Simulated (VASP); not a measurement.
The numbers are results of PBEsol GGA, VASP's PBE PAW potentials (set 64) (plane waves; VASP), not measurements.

The input files of a VASP run:

File POSCAR:
```
Mg3Sb2
1.0
  2.0962529247  -3.6308178165   0.0000000000
  2.0962529247   3.6308178165   0.0000000000
  0.0000000000   0.0000000000   6.5590076631
Mg Sb
3 2
Cartesian
  2.0962529247  -3.6308178165   0.0000000000
  2.0962529247   1.2102750260   4.1234312567
  2.0962529247  -1.2102750260   2.4355764064
  2.0962529247   1.2102750260   1.3960771425
  2.0962529247  -1.2102750260   5.1629305206
```

### KPOINTS
```
Automatic mesh
0
Gamma
9 9 5
0 0 0
```

**INCAR**
```
ALGO = Normal
EDIFF = 1E-6
EDIFFG = -0.02
ENCUT = 500
GGA = PS
IBRION = 2
ISIF = 3
ISMEAR = 1
LASPH = .TRUE.
LCHARG = .FALSE.
LMAXMIX = 4
LREAL = .FALSE.
LWAVE = .FALSE.
NELM = 100
NSW = 40
PREC = Accurate
PSTRESS = 300
SIGMA = 0.1
SYSTEM = Mg3Sb2
```

POTCAR, in this order: Mg Sb (PBE.64 set). Program: vasp_std.

The run wrote:

File OSZICAR:
```
       N       E                     dE             d eps       ncg     rms          rms(c)
DAV:   1     0.570467517550E+02    0.57047E+02   -0.54797E+03  1200   0.101E+03
DAV:   2    -0.110508227100E+02   -0.68098E+02   -0.63243E+02  1456   0.154E+02
DAV:   3    -0.151443884768E+02   -0.40936E+01   -0.38938E+01  1572   0.397E+01
DAV:   4    -0.152170624887E+02   -0.72674E-01   -0.72587E-01  1448   0.543E+00
DAV:   5    -0.152180139183E+02   -0.95143E-03   -0.95095E-03  1444   0.761E-01    0.510E+00
DAV:   6    -0.148098588126E+02    0.40816E+00   -0.46214E-01  1300   0.337E+00    0.332E+00
DAV:   7    -0.147024405760E+02    0.10742E+00   -0.37743E-01  1400   0.313E+00    0.114E+00
DAV:   8    -0.146992894605E+02    0.31511E-02   -0.13352E-02  1344   0.802E-01    0.997E-02
DAV:   9    -0.146990877346E+02    0.20173E-03   -0.12357E-03  1408   0.224E-01    0.209E-02
DAV:  10    -0.146990925034E+02   -0.47688E-05   -0.77304E-05  1448   0.599E-02    0.997E-03
DAV:  11    -0.146990914972E+02    0.10062E-05   -0.52606E-06  1364   0.148E-02    0.310E-03
DAV:  12    -0.146990911091E+02    0.38815E-06   -0.53608E-07   780   0.519E-03
   1 F= 0.39959724E+01 E0= 0.39958317E+01  d E =0.399597E+01
       N       E                     dE             d eps       ncg     rms          rms(c)
DAV:   1    -0.119497197596E+02    0.27494E+01   -0.15122E+01  1316   0.227E+01    0.396E+00
DAV:   2    -0.113545664917E+02    0.59515E+00   -0.82658E-01  1344   0.586E+00    0.225E+00
DAV:   3    -0.111691019734E+02    0.18546E+00   -0.51016E-01  1248   0.368E+00    0.682E-01
DAV:   4    -0.111657443005E+02    0.33577E-02   -0.10240E-02  1436   0.819E-01    0.628E-01
DAV:   5    -0.111621980642E+02    0.35462E-02   -0.16188E-03  1380   0.292E-01    0.115E-01
DAV:   6    -0.111621780273E+02    0.20037E-04   -0.98445E-05  1372   0.776E-02    0.356E-02
DAV:   7    -0.111621749217E+02    0.31056E-05   -0.49554E-06  1404   0.166E-02    0.511E-03
DAV:   8    -0.111621744523E+02    0.46937E-06   -0.58149E-07   676   0.527E-03
   2 F= 0.43636923E+01 E0= 0.43638898E+01  d E =0.367720E+00
       N       E                     dE             d eps       ncg     rms          rms(c)
DAV:   1    -0.139551356915E+02   -0.27930E+01   -0.54029E+00  1324   0.127E+01    0.229E+00
DAV:   2    -0.137240708327E+02    0.23106E+00   -0.36293E-01  1296   0.375E+00    0.134E+00
DAV:   3    -0.136567308588E+02    0.67340E-01   -0.20555E-01  1276   0.227E+00    0.319E-01
DAV:   4    -0.136552267144E+02    0.15041E-02   -0.46335E-03  1376   0.527E-01    0.292E-01
DAV:   5    -0.136539116523E+02    0.13151E-02   -0.55421E-04  1408   0.159E-01    0.381E-02
DAV:   6    -0.136538717920E+02    0.39860E-04   -0.16029E-04  1296   0.727E-02    0.152E-02
DAV:   7    -0.136538722413E+02   -0.44936E-06   -0.42436E-06  1404   0.167E-02
   3 F= 0.37663936E+01 E0= 0.37666316E+01  d E =-.229579E+00
       N       E                     dE             d eps       ncg     rms          rms(c)
DAV:   1    -0.136206854543E+02    0.33186E-01   -0.16308E-03  1316   0.224E-01    0.408E-02
DAV:   2    -0.136206146592E+02    0.70795E-04   -0.10982E-04  1308   0.648E-02    0.232E-02
DAV:   3    -0.136205981618E+02    0.16497E-04   -0.55264E-05  1268   0.373E-02    0.539E-03
DAV:   4    -0.136205981044E+02    0.57423E-07   -0.10765E-06   788   0.851E-03
   4 F= 0.37661829E+01 E0= 0.37664319E+01  d E =-.229789E+00
       N       E                     dE             d eps       ncg     rms          rms(c)
DAV:   1    -0.135950628876E+02    0.25535E-01   -0.90662E-04  1328   0.168E-01    0.299E-02
DAV:   2    -0.135950229420E+02    0.39946E-04   -0.61482E-05  1316   0.484E-02    0.167E-02
DAV:   3    -0.135950139684E+02    0.89737E-05   -0.31090E-05  1288   0.280E-02    0.432E-03
DAV:   4    -0.135950140139E+02   -0.45520E-07   -0.59655E-07   648   0.636E-03
   5 F= 0.37662440E+01 E0= 0.37665004E+01  d E =-.229728E+00
       N       E                     dE             d eps       ncg     rms          rms(c)
DAV:   1    -0.135857341736E+02    0.92798E-02   -0.54552E-02  1252   0.163E+00    0.468E-02
DAV:   2    -0.135858503669E+02   -0.11619E-03   -0.22240E-03  1412   0.353E-01    0.202E-02
DAV:   3    -0.135858302671E+02    0.20100E-04   -0.66420E-05  1420   0.600E-02    0.865E-03
DAV:   4    -0.135858291971E+02    0.10701E-05   -0.91757E-06  1380   0.199E-02    0.494E-03
DAV:   5    -0.135858288086E+02    0.38848E-06   -0.46725E-07   676   0.474E-03
   6 F= 0.37632438E+01 E0= 0.37635426E+01  d E =-.300020E-02
       N       E                     dE             d eps       ncg     rms          rms(c)
DAV:   1    -0.135766551832E+02    0.91740E-02   -0.35796E-02  1248   0.132E+00    0.378E-02
DAV:   2    -0.135767318270E+02   -0.76644E-04   -0.14598E-03  1412   0.286E-01    0.164E-02
DAV:   3    -0.135767186589E+02    0.13168E-04   -0.43105E-05  1428   0.484E-02    0.709E-03
DAV:   4    -0.135767178931E+02    0.76577E-06   -0.59242E-06  1352   0.160E-02
   7 F= 0.37624893E+01 E0= 0.37627950E+01  d E =-.375473E-02
       N       E                     dE             d eps       ncg     rms          rms(c)
DAV:   1    -0.136358820940E+02   -0.59163E-01   -0.77663E-03  1352   0.517E-01    0.747E-02
DAV:   2    -0.136356345225E+02    0.24757E-03   -0.41645E-04  1380   0.137E-01    0.430E-02
DAV:   3    -0.136355562522E+02    0.78270E-04   -0.23628E-04  1388   0.783E-02    0.102E-02
DAV:   4    -0.136355544612E+02    0.17910E-05   -0.64940E-06  1372   0.197E-02    0.901E-03
DAV:   5    -0.136355523686E+02    0.20926E-05   -0.53319E-07   728   0.525E-03    0.143E-03
DAV:   6    -0.136355521685E+02    0.20019E-06   -0.17776E-07   604   0.313E-03
   8 F= 0.37624662E+01 E0= 0.37627624E+01  d E =-.231282E-04
       N       E                     dE             d eps       ncg     rms          rms(c)
DAV:   1    -0.136072204473E+02    0.28332E-01   -0.18239E-03  1360   0.251E-01    0.357E-02
DAV:   2    -0.136071645806E+02    0.55867E-04   -0.97073E-05  1380   0.662E-02    0.204E-02
DAV:   3    -0.136071492044E+02    0.15376E-04   -0.55479E-05  1396   0.380E-02    0.510E-03
DAV:   4    -0.136071492583E+02   -0.53892E-07   -0.14238E-06   876   0.952E-03
   9 F= 0.37623022E+01 E0= 0.37626033E+01  d E =-.187114E-03
       N       E                     dE             d eps       ncg     rms          rms(c)
DAV:   1    -0.135963855999E+02    0.10764E-01   -0.90567E-04  1292   0.196E-01    0.169E-02
DAV:   2    -0.135963702205E+02    0.15379E-04   -0.63747E-05  1380   0.563E-02    0.102E-02
DAV:   3    -0.135963664810E+02    0.37395E-05   -0.11553E-05  1456   0.193E-02    0.279E-03
DAV:   4    -0.135963664463E+02    0.34654E-07   -0.10032E-06   684   0.712E-03
  10 F= 0.37622609E+01 E0= 0.37625622E+01  d E =-.412452E-04
```

### OUTCAR
```
------------------------ aborting loop because EDIFF is reached ----------------------------------------
  FORCE on cell =-STRESS in cart. coord.  units (eV):
  Direction    XX          YY          ZZ          XY          YZ          ZX
  --------------------------------------------------------------------------------------
  Total       17.3588294     17.3588618     17.3989500     -0.0000000     -0.0000000      0.0000000
  in kB      300.0034918    300.0040509    300.6968754     -0.0000000     -0.0000000      0.0000000
  external PRESSURE =       0.2348061 kB  Pullay stress =     300.0000000 kB
  volume of cell :       92.71
      direct lattice vectors                 reciprocal lattice vectors
     2.046745905 -3.545071202 -0.000000000     0.244290216 -0.141040891 -0.000000000
     2.046745905  3.545071202  0.000000000     0.244290216  0.141040891  0.000000000
    -0.000000000 -0.000000000  6.388307609     0.000000000 -0.000000000  0.156535981
 POSITION                                       TOTAL-FORCE (eV/Angst)
 -----------------------------------------------------------------------------------
      0.00000     -0.00000      0.00000         0.000000      0.000000      0.000000
      2.04675      1.18169      4.01092         0.000000     -0.000000     -0.001561
      2.04675     -1.18169      2.37739         0.000000     -0.000000      0.001561
      2.04675      1.18169      1.34290        -0.000000      0.000000     -0.006207
      2.04675     -1.18169      5.04541         0.000000      0.000000      0.006207
 -----------------------------------------------------------------------------------
    total drift:                                0.000000     -0.000000     -0.000000
  FREE ENERGIE OF THE ION-ELECTRON SYSTEM (eV)
  ---------------------------------------------------
  free  energy   TOTEN  =       -13.5963664463 eV

  energy  without entropy=      -13.5954625365  energy(sigma->0) =      -13.59606514
  enthalpy is  TOTEN    =         3.7622609271 eV   P V=       17.3586273734

 reached required accuracy - stopping structural energy minimisation
```
(Selected blocks of OUTCAR.)

CONTCAR:
```
Mg3Sb2
   1.00000000000000
     2.0467459051982693   -3.5450712017167016   -0.0000000000000000
     2.0467459051982693    3.5450712017167016    0.0000000000000000
    -0.0000000000000000   -0.0000000000000000    6.3883076090264082
  Mg              Sb
     3     2
Direct
     0.0000000000000000    0.0000000000000000    0.0000000000000000
     0.3333330000000032    0.6666669999999968    0.6278532262756049
     0.6666669999999968    0.3333330000000032    0.3721467737243948
     0.3333330000000032    0.6666669999999968    0.2102114545694124
     0.6666669999999968    0.3333330000000032    0.7897885454305876
```

### OUTCAR
```
 val. band max:        7.4750535939   @ k =   0.3333   0.3333   0.0000

 cond. band min:       7.9013169595   @ k =   0.4444  -0.0000   0.0000


 Fermi energy:         7.8740444105

 k-point     1 :       0.0000    0.0000    0.0000
  band No.  band energies     occupation
      1      -4.7849      2.00000
      2      -2.3878      2.00000
      3       1.0478      2.00000
      4       6.1343      2.00000
      5       6.1343      2.00000
      6       7.2664      2.00000
      7       7.2664      2.00000
      8       8.1543     -0.00054
      9       9.4505     -0.00000
     10      10.7891      0.00000
     11      11.0408      0.00000
     12      11.0408      0.00000

 k-point     2 :       0.1111   -0.0000    0.0000
  band No.  band energies     occupation
      1      -4.6550      2.00000
      2      -2.3033      2.00000
      3       1.1862      2.00000
      4       5.1067      2.00000
      5       5.7660      2.00000
      6       6.5662      2.00000
      7       7.3335      2.00000
      8       7.9072      0.47160
      9       9.9113      0.00000
     10      10.7087      0.00000
     11      11.2020      0.00000
     12      11.2922      0.00000

 k-point     3 :       0.2222   -0.0000    0.0000
  band No.  band energies     occupation
      1      -4.2754      2.00000
      2      -2.0879      2.00000
      3       1.5915      2.00000
      4       3.4965      2.00000
      5       5.1668      2.00000
      6       5.2216      2.00000
      7       7.1186      2.00000
      8       7.1671      2.00000
      9       9.0219     -0.00000
     10      10.7132      0.00000
     11      11.1236      0.00000
     12      11.1666      0.00000

 k-point     4 :       0.3333   -0.0000    0.0000
  band No.  band energies     occupation
      1      -3.6874      2.00000
      2      -1.8971      2.00000
      3       2.1405      2.00000
      4       2.2837      2.00000
      5       3.9377      2.00000
      6       4.6934      2.00000
...
```

Energy and stress use the plane-wave basis of the starting cell. Unless said otherwise, spin-orbit coupling is left out, though it shifts the bands of the heavy elements here.

The compound is Mg3Sb2 in the a-la2o3 structure. This run relaxes it under an external pressure of 30 GPa. Symmetry was kept, so distortions that lower it aren't found.
